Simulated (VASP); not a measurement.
Method: PBE GGA, VASP's PBE PAW potentials (set 64) (plane waves; VASP).

The input files of a VASP run:

INCAR:
```
ISMEAR=0   # Gaussian
SIGMA=0.05   # width (eV)
ENCUT=480   # plane-wave cut-off (eV)
LASPH=T   # aspherical one-centre terms
NELM=100   # most electronic steps
LCHARG=F
EDIFFG=-0.01   # ionic stop
GGA=PE   # PBE
NSW=40
LMAXMIX=4   # l cut-off of mixed one-centre charges
EDIFF=1E-7
IBRION=2
SYSTEM=CdS
PREC=Accurate
ISIF=3
LWAVE=F
ALGO=Normal   # blocked Davidson
PSTRESS=10
LREAL=F   # projection in real space or not
```

**POSCAR**
```
CdS
1.0
  0.0000000000   2.9504318166   2.9504318166
  2.9504318166   0.0000000000   2.9504318166
  2.9504318166   2.9504318166   0.0000000000
Cd S
1 1
Cart
  0.0000000000   0.0000000000   0.0000000000
  1.4752159083   1.4752159083   1.4752159083
```

### KPOINTS
```
Regular mesh
0
gamma
 8 8 8
```

POTCAR, in this order: Cd S (PBE.64 set). Program: vasp_std.

What does the run give for the energy per atom (σ→0), band gap (on the k-mesh)?

| Item | Value |
|---|---|
| energy per atom (σ→0) | -3.072 eV/atom |
| band gap (on the k-mesh) | 1.07 eV |

**OSZICAR**
```
...
DAV:   9    -0.614379903310E+01    0.18179E-03   -0.26764E-03   859   0.848E-01    0.725E-02
DAV:  10    -0.614395979534E+01   -0.16076E-03   -0.29582E-04   789   0.176E-01    0.805E-02
DAV:  11    -0.614404529686E+01   -0.85502E-04   -0.13023E-04   797   0.125E-01    0.167E-02
DAV:  12    -0.614403420071E+01    0.11096E-04   -0.47220E-05   949   0.998E-02    0.854E-03
DAV:  13    -0.614403549203E+01   -0.12913E-05   -0.51986E-06   784   0.166E-02    0.710E-03
DAV:  14    -0.614403534642E+01    0.14561E-06   -0.16041E-07   714   0.348E-03    0.379E-03
DAV:  15    -0.614403527891E+01    0.67503E-07   -0.12957E-07   597   0.291E-03
   1 F= -.58234259E+01 E0= -.58234259E+01  d E =-.582343E+01
```

The compound is CdS in the zinc blende structure, a metastable form; wurtzite is the usual one. It was relaxed first under an external pressure of 1 GPa, which this run keeps (PSTRESS). F and E0 in the last line of OSZICAR therefore include the pV term and are enthalpies of the two-atom cell; the energy per atom in the table leaves that term out.
